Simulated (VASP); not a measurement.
# RaSe: single point with PBE

Crystal: RaSe.

```xyz
2
Lattice="4.0933 0.0000 0.0000 0.0000 4.0933 0.0000 0.0000 0.0000 4.0933" Properties=species:S:1:pos:R:3 pbc="T T T"
Ra    0.0000    0.0000    0.0000
Se    2.0466    2.0466    2.0466
```

The cell comes from a database or a generator and needn't be the stable form of this composition.

```json
{
  "Program": "VASP 6.6.1",
  "Task": "single point",
  "Functional": "PBE",
  "Potentials or basis": "VASP PAW PBE potentials, release 64 (Ra_sv, Se)",
  "Cutoff": "520 eV",
  "k mesh": "8 × 8 × 8",
  "Occupations": "gaussian, width 0.05 eV",
  "Spin": "no spin polarisation",
  "Dipole correction": "no",
  "Further INCAR settings": "ALGO = Fast; EDIFF = 1e-07; NBANDS = 15"
}
```

The pressure is 0.0 GPa and the band gap on the k mesh is 1.71 eV, indirect (least direct gap 1.75 eV).

Levels at points of the mesh, in eV from the valence-band top:
```
           k point  band 5  band 6  band 7  band 8  band 9  band 10  band 11  band 12
(0.00, 0.00, 0.00)  -10.64   -0.04   -0.04   -0.04    1.71     1.71     2.25     6.87
(0.50, 0.00, 0.00)   -9.80   -2.90   -0.56   -0.56    2.71     5.11     5.96     6.48
(0.50, 0.50, 0.00)  -10.43   -1.19   -1.19    0.00    1.92     3.27     4.54     4.54
(0.50, 0.50, 0.50)  -10.65   -2.45   -2.45   -2.45    7.02     7.02     7.02     7.65
```

Run time: 51 s on 1 thread of AMD EPYC 7R43 64-Core Processor (Zen 3) (shared host), peak memory 0.17 GiB.

Caveat: spin-orbit coupling is left out, which moves the levels of the heavy elements. Expect the measured gap to be larger: semilocal functionals such as PBE lack the derivative discontinuity.
